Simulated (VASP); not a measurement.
# LaFeAsO with optB86b-vdW + U: from relaxation to properties, part 9 of 11

Aim: relax LaFeAsO with optB86b-vdW + U, compute its properties on that cell and hold them against experiment. The start is a cell from a database of measured crystal structures.

VASP 6.6.1; optB86b-vdW, DFT+U (Fe d 5 eV), spin-polarised from a ferromagnetic start; plane waves and PAW (La, Fe, As, O).

Still holding for the runs below: The magnetic state follows from one typed start and may not be the lowest. The k-mesh is coarse for a metal.

So far, moment of the cell, from the last line of the log (μB): step 2 (relaxing cell and atoms (optB86b-vdW + U)) 7.51; step 4 (single point with fields (optB86b-vdW + U)) 7.51; step 6 (total and projected DOS (optB86b-vdW + U)) 7.67; step 7 (volume scan with optB86b-vdW + U) 7.44; step 8 (volume scan with optB86b-vdW + U (run 2)) 7.44.

**11. Volume scan with optB86b-vdW + U (run 5)**

INCAR reads:

```
SYSTEM = LaFeAsO
PREC = Accurate
ENCUT = 520
EDIFF = 1E-06
NELM = 150
ISMEAR = 0
SIGMA = 0.05
LREAL = .FALSE.
ALGO = Normal
GGA = MK
AGGAC = 0
LUSE_VDW = .TRUE.
PARAM1 = 0.1234
PARAM2 = 1
LASPH = .TRUE.
NBANDS = 47
ISPIN = 2
MAGMOM = 0.015 0.015 3.584 3.584 0.013 0.013 0.007 0.007
LDAU = .TRUE.
LDAUTYPE = 2
LDAUL = -1 2 -1 -1
LDAUU = 0 5 0 0
LDAUJ = 0 0 0 0
LDAUPRINT = 1
LMAXMIX = 6
AMIX = 0.2
BMIX = 1E-04
AMIX_MAG = 0.8
BMIX_MAG = 1E-04
LORBIT = 11
LWAVE = .FALSE.
LCHARG = .FALSE.
KPAR = 4
ISIF = 2
```

POSCAR reads:

```
LaFeAsO
1.0
    4.1024322138      0.0000000000      0.0000000000
    0.0000000000      4.1024322138      0.0000000000
    0.0000000000      0.0000000000      9.2823857295
La Fe As O
2 2 2 2
Direct
    0.5000000000      0.0000000000      0.1319873081
    0.0000000000      0.5000000000      0.8680126919
    0.0000000000      0.0000000000      0.5000000000
    0.5000000000      0.5000000000      0.5000000000
    0.5000000000      0.0000000000      0.6750568421
    0.0000000000      0.5000000000      0.3249431579
    0.0000000000      0.0000000000      0.0000000000
    0.5000000000      0.5000000000      0.0000000000
```

KPOINTS reads:

```
Automatic mesh
0
Gamma
6 6 3
0 0 0
```

The projector-augmented-wave data sets are La, Fe, As and O (PBE family, release 64).

On the command line:

```console
$ mpirun -np 4 vasp_std
```

The log of the run:

```text
[... set-up lines as in an earlier step ...]
 entering main loop
       N       E                     dE             d eps       ncg     rms          rms(c)
DAV:   1     0.651535103824E+03    0.65154E+03   -0.21850E+04  3767   0.173E+03
DAV:   2     0.131111743701E+03   -0.52042E+03   -0.46740E+03  4190   0.343E+02
DAV:   3    -0.240889667791E+02   -0.15520E+03   -0.14457E+03  4913   0.186E+02
DAV:   4    -0.478588680592E+02   -0.23770E+02   -0.22883E+02  6690   0.722E+01
[...]
DAV:  25    -0.390834194940E+02   -0.38857E-05   -0.54222E-06  5128   0.162E-02    0.523E-03
DAV:  26    -0.390834184164E+02    0.10776E-05   -0.22205E-06  3728   0.113E-02    0.305E-03
DAV:  27    -0.390834182506E+02    0.16580E-06   -0.66286E-07  3864   0.592E-03
   1 F= -.39083418E+02 E0= -.39081642E+02  d E =-.355207E-02  mag=     7.5725
```

Elapsed: 4 min, on 4 MPI ranks of AMD EPYC 9R45, shared host; peak memory 3.4 GiB; 16 min of CPU time.

Parts of OUTCAR (step 11):

```text
  Total       -1.7912616     -1.7912616     -1.5938297      0.0000000      0.0000000      0.0000000
  in kB      -18.3707620    -18.3707620    -16.3459455      0.0000000      0.0000000      0.0000000
  external PRESSURE =     -17.6958232 kB  Pullay stress =       0.0000000 kB

 POSITION                                       TOTAL-FORCE (eV/Angst)
 -----------------------------------------------------------------------------------
      2.05122      0.00000      1.22516        -0.000000      0.000000     -0.236626
      0.00000      2.05122      8.05723         0.000000      0.000000      0.236626
      0.00000      0.00000      4.64119         0.000000      0.000000      0.000000
      2.05122      2.05122      4.64119         0.000000      0.000000      0.000000
      2.05122      0.00000      6.26614         0.000000      0.000000     -0.068439
      0.00000      2.05122      3.01625        -0.000000      0.000000      0.068439
      0.00000      0.00000      0.00000         0.000000      0.000000      0.000000
      2.05122      2.05122      0.00000         0.000000     -0.000000      0.000000
 -----------------------------------------------------------------------------------
    total drift:                                0.000000      0.000000      0.000000

  FREE ENERGIE OF THE ION-ELECTRON SYSTEM (eV)
  ---------------------------------------------------
  free  energy   TOTEN  =       -39.0834182506 eV

  energy  without entropy=      -39.0798661811  energy(sigma->0) =      -39.08164222

 magnetization (x)
# of ion       s       p       d       f       tot
--------------------------------------------------
    1        0.001  -0.001   0.006   0.009   0.015
    2        0.001  -0.001   0.006   0.009   0.015
    3        0.035   0.045   3.521   0.000   3.602
    4        0.035   0.045   3.521   0.000   3.602
    5        0.006   0.009   0.003   0.000   0.017
    6        0.006   0.009   0.003   0.000   0.017
    7        0.001   0.006   0.000   0.000   0.007
    8        0.001   0.006   0.000   0.000   0.007
--------------------------------------------------
tot          0.084   0.119   7.060   0.019   7.281

[... 1 part as in an earlier step ...]

[... 2 further parts left out ...]
[key lines of the parts left out:]
E-fermi :   6.0559
```

The pressure falls from 0.00 to -1.77 GPa.

The run ends at a pressure of -1.77 GPa, with forces up to 0.24 eV/Å.

**12. Volume scan with optB86b-vdW + U (run 6)**

INCAR is that of step 11.

POSCAR: that of step 11 with these lines changed.

```diff
@@ -2,5 +2,5 @@
 1.0
-    4.1024322138      0.0000000000      0.0000000000
-    0.0000000000      4.1024322138      0.0000000000
-    0.0000000000      0.0000000000      9.2823857295
+    4.1290721305      0.0000000000      0.0000000000
+    0.0000000000      4.1290721305      0.0000000000
+    0.0000000000      0.0000000000      9.3426626505
 La Fe As O
```

KPOINTS is that of step 11.

On the command line:

```console
$ mpirun -np 4 vasp_std
```

The log of the run:

```text
[... set-up lines as in an earlier step ...]
 entering main loop
       N       E                     dE             d eps       ncg     rms          rms(c)
DAV:   1     0.647724644844E+03    0.64772E+03   -0.21848E+04  3797   0.170E+03
DAV:   2     0.128442699159E+03   -0.51928E+03   -0.46683E+03  4214   0.340E+02
DAV:   3    -0.259214721959E+02   -0.15436E+03   -0.14323E+03  4990   0.184E+02
DAV:   4    -0.478094679237E+02   -0.21888E+02   -0.21101E+02  6701   0.716E+01
[...]
DAV:  23    -0.390350469651E+02   -0.94168E-06   -0.70661E-05  6288   0.488E-02    0.170E-02
DAV:  24    -0.390350443195E+02    0.26455E-05   -0.13539E-05  6104   0.277E-02    0.764E-03
DAV:  25    -0.390350449193E+02   -0.59976E-06   -0.26332E-06  4024   0.954E-03
   1 F= -.39035045E+02 E0= -.39033248E+02  d E =-.359453E-02  mag=     7.6158
```

Run time: 3.6 min. Hardware: 4 MPI ranks; peak memory 3.4 GiB.

From OUTCAR (step 12):

```text
  Total       -3.5024168     -3.5024168     -3.1204493      0.0000000      0.0000000      0.0000000
  in kB      -35.2292022    -35.2292022    -31.3871666      0.0000000      0.0000000      0.0000000
  external PRESSURE =     -33.9485237 kB  Pullay stress =       0.0000000 kB

 POSITION                                       TOTAL-FORCE (eV/Angst)
 -----------------------------------------------------------------------------------
      2.06454      0.00000      1.23311         0.000000     -0.000000     -0.457875
      0.00000      2.06454      8.10955        -0.000000     -0.000000      0.457875
      0.00000      0.00000      4.67133         0.000000      0.000000      0.000000
      2.06454      2.06454      4.67133         0.000000     -0.000000      0.000000
      2.06454      0.00000      6.30683         0.000000     -0.000000     -0.139902
      0.00000      2.06454      3.03583         0.000000      0.000000      0.139902
      0.00000      0.00000      0.00000         0.000000      0.000000      0.000000
      2.06454      2.06454      0.00000         0.000000     -0.000000      0.000000
 -----------------------------------------------------------------------------------
    total drift:                                0.000000      0.000000      0.000000

  FREE ENERGIE OF THE ION-ELECTRON SYSTEM (eV)
  ---------------------------------------------------
  free  energy   TOTEN  =       -39.0350449193 eV

  energy  without entropy=      -39.0314503864  energy(sigma->0) =      -39.03324765

 magnetization (x)
# of ion       s       p       d       f       tot
--------------------------------------------------
    1        0.001  -0.001   0.006   0.009   0.015
    2        0.001  -0.001   0.006   0.009   0.015
    3        0.036   0.044   3.535   0.000   3.615
    4        0.036   0.044   3.535   0.000   3.615
    5        0.006   0.011   0.002   0.000   0.019
    6        0.006   0.011   0.002   0.000   0.019
    7        0.000   0.006   0.000   0.000   0.007
    8        0.000   0.006   0.000   0.000   0.007
--------------------------------------------------
tot          0.086   0.121   7.088   0.018   7.313

[... 1 part as in an earlier step ...]

[... 2 further parts left out ...]
[key lines of the parts left out:]
E-fermi :   5.9060
```

Spin moment in the PAW sphere by atom:

```csv
atom,spin moment in the PAW sphere (μB)
La1,0.01
La2,0.01
Fe3,3.62
Fe4,3.62
As5,0.02
As6,0.02
O7,0.01
O8,0.01
```

The pressure falls from -1.77 to -3.39 GPa.

The run ends at a pressure of -3.39 GPa, with forces up to 0.46 eV/Å.

**13. Volume scan with optB86b-vdW + U (run 7)**

A prediction first. A parabola through the 6 pressures of evenly scaled cells so far, P = -0.01 -95.2 t +239 t² GPa with t = ln(V/V₁) and V₁ the volume at scale 1, gives -4.75 GPa at t = +0.0583.

INCAR is that of step 12.

POSCAR: that of step 12 with these lines changed.

```diff
@@ -2,5 +2,5 @@
 1.0
-    4.1290721305      0.0000000000      0.0000000000
-    0.0000000000      4.1290721305      0.0000000000
-    0.0000000000      0.0000000000      9.3426626505
+    4.1553726621      0.0000000000      0.0000000000
+    0.0000000000      4.1553726621      0.0000000000
+    0.0000000000      0.0000000000      9.4021716603
 La Fe As O
```

KPOINTS is that of step 12.

On the command line:

```console
$ mpirun -np 4 vasp_std
```

The log of the run:

```text
[... set-up lines as in an earlier step ...]
 entering main loop
       N       E                     dE             d eps       ncg     rms          rms(c)
DAV:   1     0.647436897685E+03    0.64744E+03   -0.21742E+04  3805   0.170E+03
DAV:   2     0.130234621305E+03   -0.51720E+03   -0.46489E+03  4207   0.341E+02
DAV:   3    -0.241804526863E+02   -0.15442E+03   -0.14423E+03  4914   0.184E+02
DAV:   4    -0.474227983004E+02   -0.23242E+02   -0.22288E+02  6654   0.720E+01
[...]
DAV:  24    -0.389572367117E+02    0.11886E-05   -0.12419E-05  6264   0.247E-02    0.741E-03
DAV:  25    -0.389572331071E+02    0.36046E-05   -0.32819E-06  4800   0.114E-02    0.353E-03
DAV:  26    -0.389572323892E+02    0.71783E-06   -0.63462E-07  3248   0.679E-03
   1 F= -.38957232E+02 E0= -.38955337E+02  d E =-.379029E-02  mag=     7.6611
```

The job ended after 3.8 min (4 MPI ranks; peak memory 3.4 GiB).

From OUTCAR (step 13):

```text
  Total       -5.1040992     -5.1040992     -4.5508923      0.0000000      0.0000000     -0.0000000
  in kB      -50.3711141    -50.3711141    -44.9116492      0.0000000      0.0000000     -0.0000000
  external PRESSURE =     -48.5512924 kB  Pullay stress =       0.0000000 kB

 POSITION                                       TOTAL-FORCE (eV/Angst)
 -----------------------------------------------------------------------------------
      2.07769      0.00000      1.24097         0.000000      0.000000     -0.664110
      0.00000      2.07769      8.16120         0.000000      0.000000      0.664110
      0.00000      0.00000      4.70109         0.000000      0.000000      0.000000
      2.07769      2.07769      4.70109         0.000000     -0.000000      0.000000
      2.07769      0.00000      6.34700        -0.000000      0.000000     -0.206080
      0.00000      2.07769      3.05517         0.000000      0.000000      0.206080
      0.00000      0.00000      0.00000         0.000000      0.000000      0.000000
      2.07769      2.07769      0.00000         0.000000     -0.000000      0.000000
 -----------------------------------------------------------------------------------
    total drift:                                0.000000      0.000000      0.000000

  FREE ENERGIE OF THE ION-ELECTRON SYSTEM (eV)
  ---------------------------------------------------
  free  energy   TOTEN  =       -38.9572323892 eV

  energy  without entropy=      -38.9534421012  energy(sigma->0) =      -38.95533725

 magnetization (x)
# of ion       s       p       d       f       tot
--------------------------------------------------
    1        0.001  -0.000   0.006   0.009   0.016
    2        0.001  -0.000   0.006   0.009   0.016
    3        0.036   0.044   3.549   0.000   3.629
    4        0.036   0.044   3.549   0.000   3.629
    5        0.006   0.013   0.002   0.000   0.021
    6        0.006   0.013   0.002   0.000   0.021
    7        0.000   0.006   0.000   0.000   0.006
    8        0.000   0.006   0.000   0.000   0.006
--------------------------------------------------
tot          0.087   0.125   7.115   0.018   7.345

[... 1 part as in an earlier step ...]

[... 2 further parts left out ...]
[key lines of the parts left out:]
E-fermi :   5.7615
```

The pressure falls from -3.39 to -4.86 GPa. The parabola predicted -4.75 GPa, +0.11 GPa off.

**14. Side by side**

Times are for 4 MPI ranks of AMD EPYC 9R45, shared host. The series side by side:

```csv
no.,volume scale,energy above the lowest point (meV/atom),pressure (GPa),time,memory (GiB)
1,0.94,23.36,6.804,3.3 min,3.1
2,0.96,10,4.278,3.4 min,3.1
3,0.98,2.43,1.980,3.1 min,3.1
4,1,0,0.002863,3.6 min,3.1
5,1.02,2,-1.770,4 min,3.4
6,1.04,8.05,-3.395,3.6 min,3.4
7,1.06,17.79,-4.855,3.8 min,3.4
```

**15. Fit for optB86b-vdW + U**

This step: Birch-Murnaghan fit, optB86b-vdW, DFT+U (Fe d 5 eV); plane waves and PAW (VASP 6.6.1).

No new run; the numbers come from the runs before.

This step gave:

```yaml
pressure_derivative_of_the_bulk_modulus: 4.845
r_m_s_error_of_the_fit: 2.79e-5 eV/atom
minimum_inside_the_sampled_range: yes
bulk_modulus: 94.56 GPa
equilibrium_volume_of_the_fit: 19.16 Å³/atom
```

Table of energy above the fitted minimum by volume:

```csv
volume (Å³/atom),energy above the fitted minimum (eV/atom)
17.996,0.0234
18.379,0.0100
18.762,0.00248
19.145,5.0e-5
19.528,0.00205
19.911,0.00810
20.294,0.0178
```

The fitted volume lies +0.06 % from the relaxed one. The atoms bear forces along the scan, since they were held; freeing them would lower the modulus.

(Continued in part 10 of 11.)

[Lines on the potential files, build, host, timing and source positions are cut from VASP's logs without a mark.]

[Logs are printed without paths, hosts, clocks, repeated set-up lines and the standing remarks that a program may print on its own settings, such as how far it seeks lower states.]

[Hosts, paths, dates, database ids (printed as entryN), source tags and the programs' standing remarks are cut or masked in the printed files.]

[A measured line is paired with the nearest computed mode of its activity, which favours agreement.]

[In band tables of VASP the shares of atoms and orbitals are scaled to a sum of 1 inside the atoms' spheres.]
